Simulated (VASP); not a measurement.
Calculation: PBE GGA, VASP's PBE PAW potentials (set 64) (plane waves; VASP).

VASP ran on this input.

**INCAR**
```
SYSTEM = SnGe62
PREC = Normal
ENCUT = 400
EDIFF = 1E-6
NELM = 100
ALGO = Fast
LREAL = Auto
LASPH = .TRUE.
ISMEAR = 0
SIGMA = 0.05
GGA = PE
LMAXMIX = 4
LWAVE = .FALSE.
LCHARG = .FALSE.
NELMIN = 4
ISYM = 0
NELECT = 253.0
ISPIN = 2
NUPDOWN = 3
MAGMOM = 63*0.0476
LORBIT = 11
LHYPERFINE = .TRUE.
```

### KPOINTS
```
Regular mesh
0
Gamma
  1 1 1
0 0 0
```

**POSCAR**
```
SnGe62
1
   11.5673955216     0.0000000000     0.0000000000
    0.0000000000    11.5673955216     0.0000000000
    0.0000000000     0.0000000000    11.5673955216
Ge Sn
62 1
Direct
  0.4999363175   0.0011218768   0.0012630648
  0.6226939382   0.1309278114   0.1309708198
  0.7482676290   0.2517960194   0.0028896380
  0.8691115563   0.3774359974   0.1309359334
  0.7483003454   0.0028880887   0.2519278468
  0.8690103320   0.1311272268   0.3775390531
  0.0000196908   0.0001016366   0.0000245794
  0.1221365408   0.1264599850   0.1264423968
  0.2499552466   0.2476990573   0.0007466770
  0.3757537203   0.3755804450   0.1256844553
  0.5004775639   0.4998115788   0.0002467404
  0.6246761288   0.6244963442   0.1257545595
  0.7525207320   0.7501546681   0.0006877705
  0.8737673656   0.8779357000   0.1263995730
  0.2498416011   0.0006374682   0.2477260026
  0.3757428624   0.1258005935   0.3752954906
  0.5032387849   0.2617722077   0.2615018774
  0.7383074721   0.4968470936   0.2615231051
  0.8742842642   0.6243810578   0.3752504109
  0.5004892443   0.0004581413   0.4996215403
  0.6246162295   0.1258426686   0.6245145872
  0.7384012530   0.2618834696   0.4970824176
  0.8744291144   0.3755732776   0.6244519305
  0.7524214521   0.0006621744   0.7500924238
  0.8736943708   0.1264452979   0.8777341342
  0.9989532242   0.5001757194   0.0012837293
  0.1243541105   0.6262502254   0.1237487151
  0.2505904623   0.7494440433   0.9977735406
  0.3737666655   0.8757540879   0.1236841216
  0.9971663653   0.2518800245   0.2519483936
  0.1249442405   0.3753775779   0.3753612399
  0.2483604375   0.4998280950   0.2474099697
  0.3757354611   0.6243189577   0.3677735817
  0.5002241039   0.7517419044   0.2474265050
  0.6247265227   0.8751918647   0.3753763707
  0.9988002728   0.0012045886   0.5002976277
  0.1243256973   0.1236064666   0.6263007598
  0.2483406946   0.2472285904   0.4997404576
  0.3756191016   0.3676309707   0.6243315576
  0.6325096919   0.6243241084   0.6243735828
  0.7528447367   0.7516850162   0.4997428394
  0.8763590028   0.8757303677   0.6262858436
  0.2505534000   0.9977796850   0.7496505386
  0.3738134059   0.1235797303   0.8759700469
  0.5001313506   0.2473071212   0.7518590005
  0.6247409850   0.3753299306   0.8751696080
  0.7528982462   0.4998626359   0.7518723052
  0.8765382188   0.6262699605   0.8759490432
  0.9995456847   0.7502044782   0.2477524436
  0.1249310568   0.8751334445   0.3746288855
  0.9997667654   0.4997607937   0.4995254219
  0.1258200774   0.6238657075   0.6238002240
  0.2524851142   0.7477550067   0.4997502583
  0.3764635797   0.8742979180   0.6238660762
  0.9994994833   0.2476798739   0.7501323914
  0.1249649552   0.3743857026   0.8751812574
  0.2522504215   0.4996836722   0.7477359636
  0.3763221112   0.6238327667   0.8740861513
  0.5006510775   0.7478217332   0.7477837945
  0.6258538805   0.8751466415   0.8752096286
  0.0023002631   0.7496148569   0.7496449133
  0.1247660351   0.8753037874   0.8753840549
  0.5289563405   0.4710760592   0.4712221294
```

POTCAR, in this order: Ge Sn (PBE.64 set). Program: vasp_gam. Read from the step before: WAVECAR.

What VASP printed:

### OUTCAR
```
 ion  position               nearest neighbor table
   1  0.500  0.001  0.001-  44 2.50  29 2.50  60 2.52   2 2.55
   2  0.623  0.131  0.131-   3 2.50   5 2.50  17 2.55   1 2.55
   3  0.748  0.252  0.003-   2 2.50   4 2.50  46 2.50  25 2.51
   4  0.869  0.377  0.131-   3 2.50  30 2.50  18 2.55  26 2.55
   5  0.748  0.003  0.252-   6 2.50   2 2.50  35 2.50  14 2.51
   6  0.869  0.131  0.378-  30 2.50   5 2.50  22 2.55  36 2.56
   7  0.000  0.000  0.000-  62 2.50  14 2.50   8 2.50  25 2.50
   8  0.122  0.126  0.126-   9 2.50  15 2.50   7 2.50  30 2.51
   9  0.250  0.248  0.001-  44 2.49   8 2.50  56 2.52  10 2.53
  10  0.376  0.376  0.126-  32 2.49  11 2.50  17 2.53   9 2.53
  11  0.500  0.500  0.000-  46 2.50  58 2.50  12 2.50  10 2.50
  12  0.625  0.624  0.126-  34 2.49  11 2.50  18 2.52  13 2.53
  13  0.753  0.750  0.001-  48 2.49  14 2.50  60 2.52  12 2.53
  14  0.874  0.878  0.126-  13 2.50   7 2.50  49 2.50   5 2.51
  15  0.250  0.001  0.248-  29 2.49   8 2.50  50 2.52  16 2.53
  16  0.376  0.126  0.375-  38 2.49  20 2.50  17 2.53  15 2.53
  17  0.503  0.262  0.262-  10 2.53  16 2.53   2 2.55
  18  0.738  0.497  0.262-  12 2.52  19 2.53   4 2.55
  19  0.874  0.624  0.375-  41 2.49  51 2.50  18 2.53  49 2.53
  20  0.500  0.000  0.500-  35 2.50  21 2.50  16 2.50  54 2.50
  21  0.625  0.126  0.625-  45 2.49  20 2.50  22 2.53  24 2.53
  22  0.738  0.262  0.497-  23 2.53  21 2.53   6 2.55
  23  0.874  0.376  0.624-  47 2.49  51 2.50  22 2.53  55 2.53
  24  0.752  0.001  0.750-  42 2.49  25 2.50  60 2.52  21 2.53
...
```

**OSZICAR**
```
       N       E                     dE             d eps       ncg     rms          rms(c)
DAV:   1    -0.270138010617E+03   -0.27014E+03   -0.36966E-05   800   0.138E-02    0.533E-03
RMM:   2    -0.270138006224E+03    0.43926E-05   -0.13237E-05   639   0.547E-03    0.206E-03
RMM:   3    -0.270138006076E+03    0.14755E-06   -0.89414E-06   589   0.324E-03    0.110E-03
RMM:   4    -0.270138006128E+03   -0.51757E-07   -0.99550E-07   417   0.151E-03
   1 F= -.27013801E+03 E0= -.27012443E+03  d E =-.271613E-01  mag=     3.0000
```

**OUTCAR**
```
------------------------ aborting loop because EDIFF is reached ----------------------------------------
  FORCE on cell =-STRESS in cart. coord.  units (eV):
  Direction    XX          YY          ZZ          XY          YZ          ZX
  --------------------------------------------------------------------------------------
  Total       16.7740869     16.7754785     16.8277726      0.1862174     -0.1419840      0.1611593
  in kB       17.3637177     17.3651581     17.4192904      0.1927631     -0.1469749      0.1668243
  external PRESSURE =      17.3827220 kB  Pullay stress =       0.0000000 kB
  volume of cell :     1547.77
      direct lattice vectors                 reciprocal lattice vectors
    11.567395522  0.000000000  0.000000000     0.086449884  0.000000000  0.000000000
     0.000000000 11.567395522  0.000000000     0.000000000  0.086449884  0.000000000
     0.000000000  0.000000000 11.567395522     0.000000000  0.000000000  0.086449884
 POSITION                                       TOTAL-FORCE (eV/Angst)
 -----------------------------------------------------------------------------------
      5.78296      0.01298      0.01461        -0.007522     -0.003840     -0.000948
      7.20295      1.51449      1.51499         0.009012     -0.000053      0.001737
      8.65551      2.91262      0.03343         0.003910     -0.004586     -0.010229
     10.05336      4.36595      1.51459        -0.000514     -0.012679      0.002702
      8.65589      0.03341      2.91415         0.001054     -0.004691     -0.007937
     10.05219      1.51680      4.36714        -0.002251     -0.002045     -0.002120
      0.00023      0.00118      0.00028        -0.006304      0.009184      0.003523
      1.41280      1.46281      1.46261        -0.006765     -0.015544     -0.011502
      2.89133      2.86523      0.00864        -0.013510     -0.006551      0.004674
      4.34649      4.34449      1.45384        -0.019173      0.000467     -0.002638
      5.78922      5.78152      0.00285         0.003957     -0.004095     -0.009530
      7.22588      7.22380      1.45465        -0.004719      0.016916     -0.005021
      8.70470      8.67734      0.00796         0.003724      0.017423      0.011833
     10.10721     10.15543      1.46211         0.011525      0.006143     -0.007569
      2.89002      0.00737      2.86554        -0.012255      0.004368     -0.010655
      4.34637      1.45519      4.34119        -0.014589     -0.003808      0.001044
      5.82116      3.02802      3.02490        -0.010286     -0.015976     -0.010794
      8.54029      5.74723      3.02514         0.015106      0.010161     -0.009887
     10.11319      7.22246      4.34067         0.003302      0.012558      0.000698
      5.78936      0.00530      5.77932         0.001523     -0.008762     -0.000178
      7.22518      1.45567      7.22401         0.001141     -0.001762      0.011065
      8.54138      3.02931      5.74995         0.009395     -0.015088      0.007629
     10.11487      4.34440      7.22328         0.006125     -0.000298      0.013513
      8.70356      0.00766      8.67662         0.003274      0.007220      0.015588
     10.10637      1.46264     10.15310         0.011672     -0.016314      0.017518
     11.55529      5.78573      0.01485         0.006840      0.009847     -0.000548
      1.43845      7.24408      1.43145        -0.005471      0.004969     -0.005771
      2.89868      8.66912     11.54164        -0.005409      0.005937     -0.003839
      4.32351     10.13019      1.43070        -0.003704      0.005491     -0.002739
     11.53462      2.91360      2.91439         0.006214     -0.002117     -0.010560
      1.44528      4.34214      4.34195        -0.001343     -0.005328      0.000393
      2.87288      5.78171      2.86189        -0.001037     -0.003628     -0.002074
      4.34628      7.22174      4.25418         0.009121     -0.007381      0.007283
      5.78629      8.69570      2.86208         0.003975      0.006790     -0.000067
      7.22646     10.12369      4.34213         0.003187     -0.003891      0.000344
     11.55352      0.01393      5.78714         0.000589      0.001382      0.013410
      1.43812      1.42980      7.24467        -0.005096     -0.004798      0.002908
      2.87266      2.85979      5.78070        -0.008005      0.004629      0.001287
      4.34493      4.25253      7.22189         0.008260      0.007026     -0.001849
      7.31649      7.22180      7.22238        -0.002852     -0.007550     -0.007482
      8.70845      8.69504      5.78072        -0.009321      0.008179      0.000939
     10.13719     10.12992      7.24450         0.008339      0.004697      0.003976
      2.89825     11.54171      8.67150         0.000236     -0.006716     -0.001179
      4.32405      1.42950     10.13269        -0.007479     -0.002719      0.004489
      5.78522      2.86070      8.69705         0.002716      0.003604      0.003487
      7.22663      4.34159     10.12343         0.000230      0.001423      0.000163
      8.70907      5.78211      8.69720        -0.007209     -0.000956      0.003190
     10.13926      7.24431     10.13245         0.007562      0.006376      0.000857
     11.56214      8.67791      2.86585        -0.006851      0.014782     -0.012835
      1.44513     10.12301      4.33348         0.004678      0.000474      0.002447
     11.56470      5.78093      5.77821         0.010085     -0.002345      0.003009
      1.45541      7.21650      7.21574         0.009152      0.007904      0.005705
      2.92060      8.64958      5.78081         0.005018     -0.004722      0.009385
      4.35470     10.11335      7.21651        -0.009405     -0.007557      0.004610
     11.56161      2.86501      8.67708        -0.001958     -0.001121      0.010653
      1.44552      4.33067     10.12357         0.001288      0.005988      0.000757
      2.91788      5.78004      8.64936         0.008093     -0.000824     -0.009622
      4.35307      7.21612     10.11090        -0.003607      0.005904     -0.011795
      5.79123      8.65035      8.64991        -0.006529     -0.009648     -0.010627
      7.23950     10.12317     10.12390        -0.003706      0.003133      0.000360
      0.02661      8.67109      8.67144        -0.000646     -0.001619     -0.002094
      1.44322     10.12499     10.12591        -0.007083      0.010705      0.011140
      6.11865      5.44912      5.45081         0.014295     -0.014664     -0.010230
 -----------------------------------------------------------------------------------
    total drift:                                0.073237     -0.045097     -0.030513
  FREE ENERGIE OF THE ION-ELECTRON SYSTEM (eV)
  ---------------------------------------------------
  free  energy   TOTEN  =      -270.1380061282 eV

  energy  without entropy=     -270.1108448121  energy(sigma->0) =     -270.12442547

 total charge

# of ion       s       p       d       tot
------------------------------------------
    1        1.128   1.200   0.051   2.378
    2        1.144   1.183   0.050   2.377
    3        1.139   1.215   0.052   2.407
    4        1.144   1.183   0.050   2.377
    5        1.139   1.215   0.052   2.407
    6        1.144   1.183   0.050   2.376
    7        1.137   1.209   0.053   2.399
    8        1.142   1.208   0.052   2.402
    9        1.143   1.195   0.052   2.390
   10        1.144   1.203   0.050   2.398
   11        1.135   1.220   0.053   2.408
   12        1.144   1.203   0.050   2.398
   13        1.143   1.196   0.052   2.391
   14        1.142   1.208   0.052   2.402
   15        1.143   1.195   0.052   2.390
   16        1.144   1.203   0.050   2.398
   17        1.205   1.057   0.039   2.301
   18        1.205   1.057   0.039   2.301
   19        1.144   1.203   0.050   2.398
   20        1.135   1.220   0.053   2.408
   21        1.144   1.203   0.050   2.398
...
```
(Selected blocks of OUTCAR.)

The cell is charged, with a uniform compensating background.  The supercell is sampled at Γ alone, which is coarse: total energies, pressure and levels can be off, energies of defects by several tenths of an eV.

The cell is a supercell with a defect, built from Ge (diamond): Sn_Ge-vac_Ge, charge -1.  Its total moment is held at 3 μB by NUPDOWN, so this is an imposed high-spin state and not a ground state that the run found: the highest filled spin-up level (3.15 eV) lies above the lowest empty spin-down level (2.91 eV).
